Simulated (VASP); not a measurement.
Level of theory: PBEsol GGA with spin-orbit coupling, VASP's PBE PAW potentials (set 64) (plane waves; VASP 6.6.1).

The input files of a VASP run:

INCAR:
```
ALGO = Normal
EDIFF = 1E-6
ENCUT = 400
GGA = PS
GGA_COMPAT = .FALSE.
ISMEAR = 0
LASPH = .TRUE.
LCHARG = .FALSE.
LMAXMIX = 4
LREAL = .FALSE.
LSORBIT = .TRUE.
LWAVE = .FALSE.
MAGMOM = 0 0 0 0 0 0 0 0 0 0 0 0 0 0 0 0 0 0
NELM = 100
PREC = Accurate
SIGMA = 0.05
SYSTEM = CaIn2
```

### KPOINTS
```
Automatic
0
gamma
7 7 4
0 0 0
```

File POSCAR:
```
CaIn2
1.0
  4.8706998282   0.0000000000   0.0000000000
 -2.4353499141   4.2181501151   0.0000000000
  0.0000000000   0.0000000000   7.6520188653
Ca In
2 4
Direct
  0.0000000000   1.0000000000   0.7500000000
  0.0000000000   0.0000000000   0.2500000000
  0.3333330000   0.6666670000   0.9516078558
  0.6666670000   0.3333330000   0.0483921442
  0.6666670000   0.3333330000   0.4516078558
  0.3333330000   0.6666670000   0.5483921442
```

**KPOINTS_OPT**
```
k-points along high-symmetry lines
5
Line-mode
Reciprocal
  0.000000   0.000000   0.000000 ! GAMMA
  0.500000   0.000000   0.000000 ! M

  0.500000   0.000000   0.000000 ! M
  0.333333   0.333333   0.000000 ! K

  0.333333   0.333333   0.000000 ! K
  0.000000   0.000000   0.000000 ! GAMMA

  0.000000   0.000000   0.000000 ! GAMMA
  0.000000   0.000000   0.500000 ! A

  0.000000   0.000000   0.500000 ! A
  0.500000   0.000000   0.500000 ! L

  0.500000   0.000000   0.500000 ! L
  0.333333   0.333333   0.500000 ! H

  0.333333   0.333333   0.500000 ! H
  0.000000   0.000000   0.500000 ! A

  0.500000   0.000000   0.500000 ! L
  0.500000   0.000000   0.000000 ! M

  0.333333   0.333333   0.500000 ! H
  0.333333   0.333333   0.000000 ! K
```

POTCAR, in this order: Ca_sv In_d (PBE.64 set). Program: vasp_ncl.

Output of the run:

### OSZICAR
```
       N       E                     dE             d eps       ncg     rms          rms(c)
DAV:   1     0.829905779857E+03    0.82991E+03   -0.28696E+04  4128   0.180E+03
DAV:   2     0.923060293754E+02   -0.73760E+03   -0.72122E+03  4128   0.539E+02
DAV:   3    -0.104524232413E+02   -0.10276E+03   -0.99821E+02  4642   0.227E+02
DAV:   4    -0.189659848523E+02   -0.85136E+01   -0.84050E+01  5720   0.588E+01
DAV:   5    -0.197246848930E+02   -0.75870E+00   -0.75504E+00  6776   0.139E+01    0.898E+00
DAV:   6    -0.194059178103E+02    0.31877E+00   -0.13486E+00  5880   0.106E+01    0.404E+00
DAV:   7    -0.193434875590E+02    0.62430E-01   -0.22129E-01  5584   0.428E+00    0.156E+00
DAV:   8    -0.193388003680E+02    0.46872E-02   -0.23739E-02  6984   0.113E+00    0.709E-01
DAV:   9    -0.193366381542E+02    0.21622E-02   -0.10480E-02  5640   0.583E-01    0.203E-01
DAV:  10    -0.193367418010E+02   -0.10365E-03   -0.13514E-03  6624   0.234E-01    0.941E-02
DAV:  11    -0.193367830033E+02   -0.41202E-04   -0.11817E-04  6032   0.704E-02    0.267E-02
DAV:  12    -0.193367865150E+02   -0.35118E-05   -0.98028E-06  5152   0.165E-02    0.143E-02
DAV:  13    -0.193367863077E+02    0.20737E-06   -0.19055E-06  3696   0.783E-03
   1 F= -.19336786E+02 E0= -.19335529E+02  d E =-.251449E-02  mag=     0.0000    -0.0000     0.0000
       N       E                     dE             ncg
       N       E                     dE             ncg
```

OUTCAR:
```
------------------------ aborting loop because EDIFF is reached ----------------------------------------
  FORCE on cell =-STRESS in cart. coord.  units (eV):
  Direction    XX          YY          ZZ          XY          YZ          ZX
  --------------------------------------------------------------------------------------
  Total       -0.1555134     -0.1555134     -0.1664940      0.0000000     -0.0000000     -0.0000000
  in kB       -1.5848529     -1.5848531     -1.6967576      0.0000000     -0.0000000     -0.0000000
  external PRESSURE =      -1.6221545 kB  Pullay stress =       0.0000000 kB
  volume of cell :      157.21
      direct lattice vectors                 reciprocal lattice vectors
     4.870699828  0.000000000  0.000000000     0.205309306  0.118535374  0.000000000
    -2.435349914  4.218150115  0.000000000     0.000000000  0.237070747  0.000000000
     0.000000000  0.000000000  7.652018865     0.000000000  0.000000000  0.130684466
  FREE ENERGIE OF THE ION-ELECTRON SYSTEM (eV)
  ---------------------------------------------------
  free  energy   TOTEN  =       -19.3367863077 eV

  energy  without entropy=      -19.3342718162  energy(sigma->0) =      -19.33552906

 Ion:    1  E_soc:     -0.0059912

 Ion:    2  E_soc:     -0.0059912

 Ion:    3  E_soc:     -0.0801285

 Ion:    4  E_soc:     -0.0801285

 Ion:    5  E_soc:     -0.0801285

 Ion:    6  E_soc:     -0.0801285
```
(Selected blocks of OUTCAR.)

The structure comes from a computed database's CaIn2 entry (P6_3/mmc); how it stands against other phases isn't given here. It was relaxed first.
